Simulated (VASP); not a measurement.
Collinear spin orders of VS2 (space group P6_3/mmc), each at the geometry relaxed in the ferromagnetic state (one order's cell is shown).

Given:

```
CELL_PARAMETERS angstrom
      3.17670     0.00000     0.00000
     -1.58835     2.75111     0.00000
      0.00000     0.00000    12.66920
ATOMIC_POSITIONS crystal
  V  0.66667 0.33333 0.75000
  V  0.33333 0.66667 0.25000
  S  0.33333 0.66667 0.86737
  S  0.66667 0.33333 0.13263
  S  0.66667 0.33333 0.36737
  S  0.33333 0.66667 0.63263
```

Level of theory: PBE GGA, VASP's PBE PAW potentials (set 64) (plane waves; VASP 6.6.1). Settings: 400 eV cut-off, 12×12×4 Γ-centred mesh, Gaussian smearing of 0.050 eV, potentials V_sv S.

The run has a spin-polarised start. Without a dispersion term in the relaxation, distances and binding between the weakly bound layers, chains or molecules are unreliable, and so is what depends on them.

```csv
order,energy over the lowest (meV/atom),largest site moment (μB)
ferromagnetic,0.0,0.85
moments of sites 2 reversed,0.7,0.86
```

The lowest orders lie within the noise of the differing meshes.

The structure comes from a computed database's VS2 entry (P6_3/mmc); how it stands against other phases isn't given here. It was relaxed first.
